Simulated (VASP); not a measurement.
# YbAg3 (Pm-3m) in VASP: notebook

The runs below take YbAg3 through single point, with PBEsol.

All numbers are computed with VASP 6.6.1; they aren't measurements. Logs are shortened: lines on timing, memory, paths and dates and some standing lists are left out, and cuts for length are marked.

### Step 1. The cell of the first run

It takes space group Pm-3m (No. 221, cubic). Conventional cell: a = 4.229 Å, b = 4.229 Å, c = 4.229 Å, α = 90.00°, β = 90.00°, γ = 90.00°. Yb (site symmetry m-3m) has 12 Ag at 2.99 Å within 3.9 Å. Ag (site symmetry 4/mmm) has 4 Yb at 2.99 Å and 8 Ag at 2.99 Å within 3.9 Å.

### Step 2. Single point, PBEsol (volume scaled by 0.960)

The input, INCAR:

```
SYSTEM = YbAg3
PREC = Accurate ; ENCUT = 520
EDIFF = 1E-6 ; ISMEAR = 0
SIGMA = 0.05 ; LREAL = .FALSE.
LASPH = .TRUE. ; NELM = 100
ALGO = Normal ; ISIF = 2
LWAVE = .FALSE. ; LCHARG = .TRUE.
GGA = PS ; LELF = .TRUE.
LVHAR = .TRUE. ; NBANDS = 36
```

The input, KPOINTS:

```
Automatic mesh
0
G
  8 8 8
  0 0 0
```

The input, POSCAR:

```
YbAg3
1.0
    4.2292465462      0.0000000000      0.0000000000
    0.0000000000      4.2292465462      0.0000000000
    0.0000000000      0.0000000000      4.2292465462
Yb Ag
1 3
Direct
    0.0000000000      0.0000000000      0.0000000000
    0.0000000000      0.5000000000      0.5000000000
    0.5000000000      0.5000000000      0.0000000000
    0.5000000000      0.0000000000      0.5000000000
```

Potentials or basis: VASP PAW PBE potentials, release 64 (Yb, Ag).

The run is started by

```
$ cat potpaw_PBE.64/Yb/POTCAR potpaw_PBE.64/Ag/POTCAR > POTCAR
$ mpirun -np 1 vasp_std > vasp.out
```

OUTCAR:

```text
SYSTEM = YbAg3
   PREC = Accurate
   ENCUT = 520
   EDIFF = 1E-6
   ISMEAR = 0
   LREAL = .FALSE.
   LASPH = .TRUE.
   NELM = 100
   ISIF = 2
   GGA = PS

 ion  position               nearest neighbor table
   1  0.000  0.000  0.000-   2 2.99   3 2.99   4 2.99   2 2.99   4 2.99   2 2.99   3 2.99   2 2.99
                             3 2.99   4 2.99   4 2.99   3 2.99
   2  0.000  0.500  0.500-   1 2.99   3 2.99   4 2.99   1 2.99   3 2.99   1 2.99   4 2.99   1 2.99
                             3 2.99   4 2.99   3 2.99   4 2.99
   3  0.500  0.500  0.000-   1 2.99   2 2.99   4 2.99   2 2.99   4 2.99   1 2.99   4 2.99   4 2.99
                             1 2.99   2 2.99   2 2.99   1 2.99
   4  0.500  0.000  0.500-   1 2.99   2 2.99   3 2.99   1 2.99   3 2.99   2 2.99   3 2.99   3 2.99
                             1 2.99   2 2.99   1 2.99   2 2.99

  LATTYP: Found a simple cubic cell.
 ALAT       =     4.2292465462

  Lattice vectors:

 A1 = (   4.2292465462,   0.0000000000,   0.0000000000)
 A2 = (   0.0000000000,   4.2292465462,   0.0000000000)
 A3 = (   0.0000000000,   0.0000000000,   4.2292465462)

Analysis of symmetry for initial positions (statically):
=====================================================================
 Subroutine PRICEL returns:
 Original cell was already a primitive cell.

 Routine SETGRP: Setting up the symmetry group for a
 simple cubic supercell.

 Subroutine GETGRP returns: Found 48 space group operations
 (whereof 48 operations were pure point group operations)
 out of a pool of 48 trial point group operations.

The static configuration has the point symmetry O_h .

Analysis of symmetry for dynamics (positions and initial velocities):
=====================================================================
 Subroutine PRICEL returns:
 Original cell was already a primitive cell.

 Routine SETGRP: Setting up the symmetry group for a
 simple cubic supercell.

 Subroutine GETGRP returns: Found 48 space group operations
 (whereof 48 operations were pure point group operations)
 out of a pool of 48 trial point group operations.

The dynamic configuration has the point symmetry O_h .

 Subroutine INISYM returns: Found 48 space group operations
 (whereof 48 operations are pure point group operations),
 and found     1 'primitive' translations

----------------------------------------------------------------------------------------

                                     Primitive cell

  volume of cell :      75.6465

  direct lattice vectors                    reciprocal lattice vectors
     4.229246546  0.000000000  0.000000000     0.236448736  0.000000000  0.000000000
     0.000000000  4.229246546  0.000000000     0.000000000  0.236448736  0.000000000
     0.000000000  0.000000000  4.229246546     0.000000000  0.000000000  0.236448736

  length of vectors
     4.229246546  4.229246546  4.229246546     0.236448736  0.236448736  0.236448736

  position of ions in fractional coordinates (direct lattice)
     0.000000000  0.000000000  0.000000000
     0.000000000  0.500000000  0.500000000
     0.500000000  0.500000000  0.000000000
     0.500000000  0.000000000  0.500000000

  ion indices of the primitive-cell ions
   primitive index   ion index
                 1           1
                 2           2
                 3           3
                 4           4

----------------------------------------------------------------------------------------

 KPOINTS: Automatic mesh

Automatic generation of k-mesh.
 Grid dimensions read from file:
 generate k-points for:    8    8    8

 Generating k-lattice:

  Cartesian coordinates                     Fractional coordinates (reciprocal lattice)
     0.029556092  0.000000000  0.000000000     0.125000000  0.000000000  0.000000000
     0.000000000  0.029556092  0.000000000     0.000000000  0.125000000  0.000000000
     0.000000000  0.000000000  0.029556092     0.000000000  0.000000000  0.125000000

  Length of vectors
     0.029556092  0.029556092  0.029556092

  Shift w.r.t. Gamma in fractional coordinates (k-lattice)
     0.000000000  0.000000000  0.000000000

 Subroutine IBZKPT returns following result:
 ===========================================

 Found     35 irreducible k-points:

 Following reciprocal coordinates:
            Coordinates               Weight
  0.000000  0.000000  0.000000      1.000000
  0.125000  0.000000  0.000000      6.000000
  0.250000  0.000000  0.000000      6.000000
  0.375000  0.000000  0.000000      6.000000
  0.500000  0.000000  0.000000      3.000000
  0.125000  0.125000  0.000000     12.000000
[... 16 lines left out ...]
  0.375000  0.375000  0.125000     24.000000
  0.500000  0.375000  0.125000     24.000000
 [... further k-points ...]
   k-points           NKPTS =     35   k-points in BZ     NKDIM =     35   number of bands    NBANDS=     36
   number of dos      NEDOS =    301   number of ions     NIONS =      4
   total plane-waves  NPLWV =  32768
   dimension x,y,z NGX =    32 NGY =   32 NGZ =   32
   dimension x,y,z NGXF=    64 NGYF=   64 NGZF=   64
   ions per type =               1   3
   NGX,Y,Z   is equivalent  to a cutoff of  12.58, 12.58, 12.58 a.u.
   NGXF,Y,Z  is equivalent  to a cutoff of  25.16, 25.16, 25.16 a.u.
 SYSTEM =  YbAg3
   PREC   = accura    normal or accurate (medium, high low for compatibility)
   ISTART =      0    job   : 0-new  1-cont  2-samecut
   ICHARG =      2    charge: 1-file 2-atom 10-const
   ISPIN  =      1    spin polarized calculation?
   LNONCOLLINEAR =      F non collinear calculations
   LSORBIT =      F    spin-orbit coupling
   LASPH  =      T    aspherical Exc in radial PAW
   ENCUT  =  520.0 eV  38.22 Ry    6.18 a.u.   7.86  7.86  7.86*2*pi/ulx,y,z
   NELM   =    100;   NELMIN=  2; NELMDL= -5     # of ELM steps
   EDIFF  = 0.1E-05   stopping-criterion for ELM
   LREAL  =      F    real-space projection
   EDIFFG = 0.1E-04   stopping-criterion for IOM
   NSW    =      0    number of steps for IOM
   IBRION =     -1    ionic relax: 0-MD 1-quasi-New 2-CG
   NFREE  =      0    steps in history (QN), initial steepest desc. (CG)
   ISIF   =      2    stress and relaxation
   ISYM   =      2    0-nonsym 1-usesym 2-fastsym
   POTIM  = 0.5000    time-step for ionic-motion
   TEBEG  =    0.0;   TEEND  =   0.0 temperature during run
   PSTRESS=    0.0 pullay stress
   NELECT =      57.0000    total number of electrons
   NUPDOWN=      -1.0000    fix difference up-down
   EMIN   =  10.00;   EMAX   =-10.00  energy-range for DOS
   EFERMI =   0.00;   METHOD = LEGACY
   ISMEAR =     0;   SIGMA  =   0.05  broadening in eV -4-tet -1-fermi 0-gaus
   EFERMI_NEDOS =   21; number of points for ismear=-14 and -15
   IALGO  =     38    algorithm
   IMIX   =      4    mixing-type and parameters
     AMIX     =   0.40;   BMIX     =  1.00
     AMIX_MAG =   1.60;   BMIX_MAG =  1.00
  volume/ion in A,a.u.               =      18.91       127.62
  Fermi-wavevector in a.u.,A,eV,Ry     =   1.489716  2.815155 30.194776  2.219253
  Thomas-Fermi vector in A             =   2.602589
   LORBIT       =      0    0 simple, 1 ext, 2 COOP (PROOUT), +10 PAW based schemes
   GGA     = PS    functional components
   LHFCALC =     F    Hartree Fock is set to
   AEXX    =    0.0000 exact exchange contribution
   IVDW    =     0    specifies the selected vdW correction
   LEPSILON=     F    determine dielectric tensor
   LRPA    =     F    only Hartree local field effects (RPA)
 non-spin polarized calculation
 Gauss-broadening in eV      SIGMA  =   0.05
  energy-cutoff  :      520.00
  volume of cell :       75.65
 maximum number of plane-waves:      2064
 NGX is ok and might be reduce to    32
   NGX = 15   NGY = 15   NGZ = 15

 number of electron      57.0000025 magnetization

 Free energy of the ion-electron system (eV)
  ---------------------------------------------------
  ext. energy  EPLUGINS =         0.00000000
  ---------------------------------------------------
  free energy    TOTEN  =       -14.26000940 eV

  energy without entropy =      -14.25436482  energy(sigma->0) =      -14.25718711

 E-fermi :   6.7768     XC(G=0): -12.1009

 val. band max:        6.7574338116   @ k =   0.5000   0.3750   0.0000
 cond. band min:       6.7865746672   @ k =   0.3750   0.2500   0.1250
 fundamental gap:      0.0291408556
 Fermi energy:         6.7768073344

 k-point     1 :       0.0000    0.0000    0.0000
  band No.  band energies     occupation
      1     -44.6273      2.00000
      2     -16.9983      2.00000
      3     -16.9983      2.00000
      4     -16.9983      2.00000
      5      -0.8127      2.00000
      6       0.3714      2.00000
[... 28 lines left out ...]
     35      12.2430      0.00000
     36      14.5012      0.00000

 k-point     2 :       0.1250    0.0000    0.0000
  band No.  band energies     occupation
      1     -44.6272      2.00000
      2     -17.0093      2.00000
      3     -16.9990      2.00000
      4     -16.9990      2.00000
      5      -0.6404      2.00000
      6       0.4397      2.00000
[... 28 lines left out ...]
     35      12.2060      0.00000
     36      14.3740      0.00000

 k-point     3 :       0.2500    0.0000    0.0000
  band No.  band energies     occupation
      1     -44.6268      2.00000
      2     -17.0356      2.00000
      3     -17.0006      2.00000
      4     -17.0006      2.00000
      5      -0.1517      2.00000
      6       0.6244      2.00000
[... 28 lines left out ...]
     35      12.1981      0.00000
     36      13.1046      0.00000

 k-point     4 :       0.3750    0.0000    0.0000
  band No.  band energies     occupation
      1     -44.6263      2.00000
      2     -17.0617      2.00000
      3     -17.0022      2.00000
      4     -17.0022      2.00000
      5       0.5015      2.00000
      6       0.8030      2.00000
[... 28 lines left out ...]
     35      12.6602      0.00000
     36      12.6602      0.00000

 k-point     5 :       0.5000    0.0000    0.0000
  band No.  band energies     occupation
      1     -44.6262      2.00000
      2     -17.0724      2.00000
      3     -17.0028      2.00000
      4     -17.0028      2.00000
      5       0.7571      2.00000
      6       0.8723      2.00000
[... 655 lines left out ...]
 k-point    22 :       0.5000    0.2500    0.1250
  band No.  band energies     occupation
      1     -44.6257      2.00000
      2     -17.0630      2.00000
      3     -17.0302      2.00000
      4     -17.0108      2.00000
      5       0.8471      2.00000
      6       1.0317      2.00000
[... 28 lines left out ...]
     35      12.3977      0.00000
     36      13.7751      0.00000

 k-point    23 :       0.3750    0.3750    0.1250
  band No.  band energies     occupation
      1     -44.6255      2.00000
      2     -17.0524      2.00000
      3     -17.0476      2.00000
      4     -17.0112      2.00000
      5       0.8444      2.00000
      6       0.9648      2.00000
[... 28 lines left out ...]
     35      12.0080      0.00000
     36      14.6069      0.00000

 k-point    24 :       0.5000    0.3750    0.1250
  band No.  band energies     occupation
      1     -44.6254      2.00000
      2     -17.0579      2.00000
      3     -17.0483      2.00000
      4     -17.0115      2.00000
      5       0.9419      2.00000
      6       0.9764      2.00000
[... 28 lines left out ...]
     35      11.9716      0.00000
     36      14.5788      0.00000

 [... further k-points ...]
[... 5 lines left out ...]
  --------------------------------------------------------------------------------------
  -------------------------------------------------------------------------------------
  Total        1.7554406      1.7554406      1.7554406      0.0000000      0.0000000      0.0000000
  in kB       37.1798570     37.1798570     37.1798570      0.0000000      0.0000000      0.0000000
  external PRESSURE =      37.1798570 kB  Pullay stress =       0.0000000 kB

 VOLUME and BASIS-vectors are now :
 -----------------------------------------------------------------------------
  energy-cutoff  :      520.00
  volume of cell :       75.65
      direct lattice vectors                 reciprocal lattice vectors
     4.229246546  0.000000000  0.000000000     0.236448736  0.000000000  0.000000000
     0.000000000  4.229246546  0.000000000     0.000000000  0.236448736  0.000000000
     0.000000000  0.000000000  4.229246546     0.000000000  0.000000000  0.236448736

 POSITION                                       TOTAL-FORCE (eV/Angst)
 -----------------------------------------------------------------------------------
      0.00000      0.00000      0.00000         0.000000      0.000000      0.000000
      0.00000      2.11462      2.11462         0.000000      0.000000      0.000000
      2.11462      2.11462      0.00000         0.000000      0.000000      0.000000
      2.11462      0.00000      2.11462         0.000000      0.000000      0.000000
 -----------------------------------------------------------------------------------
    total drift:                                0.000000     -0.000000     -0.000000

  FREE ENERGIE OF THE ION-ELECTRON SYSTEM (eV)
  ---------------------------------------------------
  free  energy   TOTEN  =       -14.2600094012 eV

  energy  without entropy=      -14.2543648240  energy(sigma->0) =      -14.25718711
```

Run time: 2.3 min. Hardware: 1 thread of Intel Xeon Platinum 8259CL at 2.50GHz (Skylake/Cascade Lake), shared host; peak memory 0.24 GiB.

Results:

```yaml
Free_energy: -14.2600 eV
Pressure: 3.7 GPa
```

Caveat: the PAW data sets were made with another functional, which shifts forces and pressure a little; spin-orbit coupling is left out, which moves the levels of the heavy elements; without U or exact exchange the f levels are misplaced, which can shift volumes.

(Part 1 of 3 ends here.)
